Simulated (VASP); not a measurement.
# RbNaH2 (R-3m) in VASP: single point with PBEsol

Aim: the single point of RbNaH2 with PBEsol.

All numbers are computed with VASP 6.6.1; they aren't measurements. Logs are shortened: lines on timing, memory, paths and dates and some standing lists are left out, and cuts for length are marked.

### Step 1. The structure

Symmetry: R-3m, No. 166, trigonal system. Conventional cell: a = 3.763 Å, b = 3.763 Å, c = 19.005 Å, α = 90.00°, β = 90.00°, γ = 120.00°. Na (site symmetry -3m) has 6 H at 2.55 Å as nearest neighbours. Rb (site symmetry -3m) has 6 H at 2.85 Å as nearest neighbours. Around H (site symmetry 3m) lie 3 Na at 2.55 Å and 3 Rb at 2.85 Å.

The cell was built by a generator and needn't be a form met in nature.

### Step 2. Single point, PBEsol

Contents of INCAR:

```
PREC = Accurate ; ENCUT = 520
EDIFF = 1E-6 ; ISMEAR = 0
SIGMA = 0.01 ; LREAL = False
LASPH = True ; NELM = 60
ALGO = Normal ; ISIF = 2
LWAVE = False ; LCHARG = False
GGA = PS ; NBANDS = 17
```

Contents of KPOINTS:

```
Automatic mesh
0
Gamma
  9 9 9
```

Contents of POSCAR:

```
RbNaH2
1.0
    1.8815964877      1.0863402387      6.3350576650
   -1.8815964877      1.0863402387      6.3350576650
    0.0000000000     -2.1726804774      6.3350576650
Na Rb H
1 1 2
Direct
    1.0000000000      0.0000000000      0.0000000000
    0.5000000000      0.5000000000      0.5000000000
    0.2634345613      0.2634345613      0.2634345613
    0.7365654387      0.7365654387      0.7365654387
```

Potentials or basis: VASP PAW PBE potentials, release 64 (Na_pv, Rb_sv, H).

The run is started by

```sh
$ cat potpaw_PBE.64/Na_pv/POTCAR potpaw_PBE.64/Rb_sv/POTCAR potpaw_PBE.64/H/POTCAR > POTCAR
$ mpirun -np 1 vasp_std > vasp.out
```

OUTCAR:

```text
PREC = Accurate
   ENCUT = 520
   EDIFF = 1E-6
   ISMEAR = 0
   LREAL = False
   LASPH = True
   NELM = 60
   ISIF = 2
   GGA = PS

 ion  position               nearest neighbor table
   1  0.000  0.000  0.000-   2 3.84   2 3.84   2 3.84   2 3.84   2 3.84   2 3.84
   2  0.500  0.500  0.500-   3 2.85   3 2.85   4 2.85   4 2.85   3 2.85   4 2.85   1 3.84   1 3.84
                             1 3.84   1 3.84   1 3.84   1 3.84
   3  0.263  0.263  0.263-   2 2.85   2 2.85   2 2.85
   4  0.737  0.737  0.737-   2 2.85   2 2.85   2 2.85

  LATTYP: Found a trigonal (rhomboedric) cell.
 ALAT       =     6.6972752725
 COS(alpha) =     0.8421346984

  Lattice vectors:

 A1 = (   1.8815964877,   1.0863402387,   6.3350576650)
 A2 = (  -1.8815964877,   1.0863402387,   6.3350576650)
 A3 = (   0.0000000000,  -2.1726804774,   6.3350576650)

Analysis of symmetry for initial positions (statically):
=====================================================================
 Subroutine PRICEL returns:
 Original cell was already a primitive cell.

 Routine SETGRP: Setting up the symmetry group for a
 trigonal (rhombohedral) supercell.

 Subroutine GETGRP returns: Found 12 space group operations
 (whereof 12 operations were pure point group operations)
 out of a pool of 12 trial point group operations.

The static configuration has the point symmetry D_3d.

Analysis of symmetry for dynamics (positions and initial velocities):
=====================================================================
 Subroutine PRICEL returns:
 Original cell was already a primitive cell.

 Routine SETGRP: Setting up the symmetry group for a
 trigonal (rhombohedral) supercell.

 Subroutine GETGRP returns: Found 12 space group operations
 (whereof 12 operations were pure point group operations)
 out of a pool of 12 trial point group operations.

The dynamic configuration has the point symmetry D_3d.

 Subroutine INISYM returns: Found 12 space group operations
 (whereof 12 operations are pure point group operations),
 and found     1 'primitive' translations

----------------------------------------------------------------------------------------

                                     Primitive cell

  volume of cell :      77.6952

  direct lattice vectors                    reciprocal lattice vectors
     1.881596488  1.086340239  6.335057665     0.265731789  0.153420320  0.052617253
    -1.881596488  1.086340239  6.335057665    -0.265731789  0.153420320  0.052617253
     0.000000000 -2.172680477  6.335057665     0.000000000 -0.306840639  0.052617253

  length of vectors
     6.697275272  6.697275272  6.697275273     0.311319375  0.311319375  0.311319375

  position of ions in fractional coordinates (direct lattice)
     0.000000000  0.000000000  0.000000000
     0.500000000  0.500000000  0.500000000
     0.263434561  0.263434561  0.263434561
     0.736565439  0.736565439  0.736565439

  ion indices of the primitive-cell ions
   primitive index   ion index
                 1           1
                 2           2
                 3           3
                 4           4

----------------------------------------------------------------------------------------

 KPOINTS: Automatic mesh

Automatic generation of k-mesh.
 Grid dimensions read from file:
 generate k-points for:    9    9    9

 Generating k-lattice:

  Cartesian coordinates                     Fractional coordinates (reciprocal lattice)
     0.029525754  0.017046702  0.005846361     0.111111111  0.000000000  0.000000000
    -0.029525754  0.017046702  0.005846361     0.000000000  0.111111111  0.000000000
     0.000000000 -0.034093404  0.005846361     0.000000000  0.000000000  0.111111111

  Length of vectors
     0.034591042  0.034591042  0.034591042

  Shift w.r.t. Gamma in fractional coordinates (k-lattice)
     0.000000000  0.000000000  0.000000000

 Subroutine IBZKPT returns following result:
 ===========================================

 Found     85 irreducible k-points:

 Following reciprocal coordinates:
            Coordinates               Weight
  0.000000  0.000000  0.000000      1.000000
  0.111111  0.000000 -0.000000      6.000000
  0.222222  0.000000 -0.000000      6.000000
  0.333333  0.000000 -0.000000      6.000000
  0.444444  0.000000 -0.000000      6.000000
  0.111111  0.111111 -0.000000      6.000000
[... 16 lines left out ...]
 -0.333333  0.333333  0.000000      6.000000
  0.444444  0.444444 -0.000000      6.000000
 [... further k-points ...]
   k-points           NKPTS =     85   k-points in BZ     NKDIM =     85   number of bands    NBANDS=     17
   number of dos      NEDOS =    301   number of ions     NIONS =      4
   total plane-waves  NPLWV = 125000
   dimension x,y,z NGX =    50 NGY =   50 NGZ =   50
   dimension x,y,z NGXF=   100 NGYF=  100 NGZF=  100
   ions per type =               1   1   2
   NGX,Y,Z   is equivalent  to a cutoff of  12.41, 12.41, 12.41 a.u.
   NGXF,Y,Z  is equivalent  to a cutoff of  24.82, 24.82, 24.82 a.u.
 SYSTEM =  unknown system
   PREC   = accura    normal or accurate (medium, high low for compatibility)
   ISTART =      0    job   : 0-new  1-cont  2-samecut
   ICHARG =      2    charge: 1-file 2-atom 10-const
   ISPIN  =      1    spin polarized calculation?
   LNONCOLLINEAR =      F non collinear calculations
   LSORBIT =      F    spin-orbit coupling
   LASPH  =      T    aspherical Exc in radial PAW
   ENCUT  =  520.0 eV  38.22 Ry    6.18 a.u.  12.45 12.45 12.45*2*pi/ulx,y,z
   NELM   =     60;   NELMIN=  2; NELMDL= -5     # of ELM steps
   EDIFF  = 0.1E-05   stopping-criterion for ELM
   LREAL  =      F    real-space projection
   EDIFFG = 0.1E-04   stopping-criterion for IOM
   NSW    =      0    number of steps for IOM
   IBRION =     -1    ionic relax: 0-MD 1-quasi-New 2-CG
   NFREE  =      0    steps in history (QN), initial steepest desc. (CG)
   ISIF   =      2    stress and relaxation
   ISYM   =      2    0-nonsym 1-usesym 2-fastsym
   POTIM  = 0.5000    time-step for ionic-motion
   TEBEG  =    0.0;   TEEND  =   0.0 temperature during run
   PSTRESS=    0.0 pullay stress
   NELECT =      18.0000    total number of electrons
   NUPDOWN=      -1.0000    fix difference up-down
   EMIN   =  10.00;   EMAX   =-10.00  energy-range for DOS
   EFERMI =   0.00;   METHOD = LEGACY
   ISMEAR =     0;   SIGMA  =   0.01  broadening in eV -4-tet -1-fermi 0-gaus
   EFERMI_NEDOS =   21; number of points for ismear=-14 and -15
   IALGO  =     38    algorithm
   IMIX   =      4    mixing-type and parameters
     AMIX     =   0.40;   BMIX     =  1.00
     AMIX_MAG =   1.60;   BMIX_MAG =  1.00
  volume/ion in A,a.u.               =      19.42       131.08
  Fermi-wavevector in a.u.,A,eV,Ry     =   1.005466  1.900056 13.754985  1.010963
  Thomas-Fermi vector in A             =   2.138148
   LORBIT       =      0    0 simple, 1 ext, 2 COOP (PROOUT), +10 PAW based schemes
   GGA     = PS    functional components
   LHFCALC =     F    Hartree Fock is set to
   AEXX    =    0.0000 exact exchange contribution
   IVDW    =     0    specifies the selected vdW correction
   LEPSILON=     F    determine dielectric tensor
   LRPA    =     F    only Hartree local field effects (RPA)
 non-spin polarized calculation
 Gauss-broadening in eV      SIGMA  =   0.01
  energy-cutoff  :      520.00
  volume of cell :       77.70
 maximum number of plane-waves:      2110
 NGX is ok and might be reduce to    50
   NGX = 25   NGY = 25   NGZ = 25

 number of electron      17.9999998 magnetization

 Free energy of the ion-electron system (eV)
  ---------------------------------------------------
  ext. energy  EPLUGINS =         0.00000000
  ---------------------------------------------------
  free energy    TOTEN  =        -9.50571029 eV

  energy without entropy =       -9.50571029  energy(sigma->0) =       -9.50571029

 E-fermi :  -0.8142     XC(G=0):  -7.7176

 val. band max:       -0.8597483129   @ k =  -0.4444   0.1111   0.1111
 cond. band min:       1.9260437734   @ k =   0.0000   0.0000   0.0000
 fundamental gap:      2.7857920863
 Fermi energy:        -0.8141697608

 k-point     1 :       0.0000    0.0000    0.0000
  band No.  band energies     occupation
      1     -27.0630      2.00000
      2     -23.2368      2.00000
      3     -23.1694      2.00000
      4     -23.1694      2.00000
      5     -11.2230      2.00000
      6     -10.7630      2.00000
[... 9 lines left out ...]
     16       8.4566      0.00000
     17       8.4566      0.00000

 k-point     2 :       0.1111    0.0000   -0.0000
  band No.  band energies     occupation
      1     -27.0500      2.00000
      2     -23.2363      2.00000
      3     -23.1725      2.00000
      4     -23.1701      2.00000
      5     -11.1962      2.00000
      6     -10.8983      2.00000
[... 9 lines left out ...]
     16       8.1805      0.00000
     17       8.4533      0.00000

 k-point     3 :       0.2222    0.0000   -0.0000
  band No.  band energies     occupation
      1     -27.0171      2.00000
      2     -23.2349      2.00000
      3     -23.1804      2.00000
      4     -23.1720      2.00000
      5     -11.2195      2.00000
      6     -11.1268      2.00000
[... 9 lines left out ...]
     16       8.1538      0.00000
     17       8.6660      0.00000

 k-point     4 :       0.3333    0.0000   -0.0000
  band No.  band energies     occupation
      1     -26.9791      2.00000
      2     -23.2334      2.00000
      3     -23.1893      2.00000
      4     -23.1741      2.00000
      5     -11.5539      2.00000
      6     -11.0458      2.00000
[... 9 lines left out ...]
     16       8.5436      0.00000
     17       9.4509      0.00000
[... 343 lines left out ...]
      1     -26.9430      2.00000
      2     -23.2321      2.00000
      3     -23.1919      2.00000
      4     -23.1820      2.00000
      5     -11.6323      2.00000
      6     -11.2507      2.00000
[... 9 lines left out ...]
     16       8.2800      0.00000
     17      10.2488      0.00000

 k-point    23 :      -0.3333    0.3333    0.0000
  band No.  band energies     occupation
      1     -26.9364      2.00000
      2     -23.2318      2.00000
      3     -23.1879      2.00000
      4     -23.1879      2.00000
      5     -11.4815      2.00000
      6     -11.4806      2.00000
[... 9 lines left out ...]
     16       8.5525      0.00000
     17       9.5433      0.00000

 k-point    24 :       0.4444    0.4444   -0.0000
  band No.  band energies     occupation
      1     -26.9540      2.00000
      2     -23.2325      2.00000
      3     -23.1953      2.00000
      4     -23.1755      2.00000
      5     -11.7568      2.00000
      6     -10.9932      2.00000
[... 9 lines left out ...]
     16       8.6529      0.00000
     17       8.7652      0.00000

 [... further k-points ...]
[... 5 lines left out ...]
  --------------------------------------------------------------------------------------
  -------------------------------------------------------------------------------------
  Total        0.0015029      0.0015029      0.0012035      0.0000000     -0.0000000      0.0000000
  in kB        0.0309923      0.0309923      0.0248183      0.0000000     -0.0000000      0.0000000
  external PRESSURE =       0.0289343 kB  Pullay stress =       0.0000000 kB

 VOLUME and BASIS-vectors are now :
 -----------------------------------------------------------------------------
  energy-cutoff  :      520.00
  volume of cell :       77.70
      direct lattice vectors                 reciprocal lattice vectors
     1.881596488  1.086340239  6.335057665     0.265731789  0.153420320  0.052617253
    -1.881596488  1.086340239  6.335057665    -0.265731789  0.153420320  0.052617253
     0.000000000 -2.172680477  6.335057665     0.000000000 -0.306840639  0.052617253

 POSITION                                       TOTAL-FORCE (eV/Angst)
 -----------------------------------------------------------------------------------
      0.00000      0.00000      0.00000         0.000000      0.000000     -0.000000
      0.00000      0.00000      9.50259        -0.000000      0.000000     -0.000000
      0.00000      0.00000      5.00662         0.000000      0.000000      0.001809
      0.00000      0.00000     13.99855         0.000000      0.000000     -0.001809
 -----------------------------------------------------------------------------------
    total drift:                               -0.000000     -0.000000      0.000000

  FREE ENERGIE OF THE ION-ELECTRON SYSTEM (eV)
  ---------------------------------------------------
  free  energy   TOTEN  =        -9.5057102929 eV

  energy  without entropy=       -9.5057102929  energy(sigma->0) =       -9.50571029
```

Wall time 2.9 min (1 thread of AMD EPYC 9R14 (Zen 4), shared host); peak memory 0.38 GiB.

What came out:

```
Free energy            : -9.5057 eV
Pressure               : 0.0 GPa
Band gap on the k mesh : 2.79 eV, indirect (least direct gap 3.00 eV)
```

Caveat: the PAW data sets were made with another functional, which shifts forces and pressure a little; an odd mesh through Γ misses points on the zone boundary, where band edges often lie.
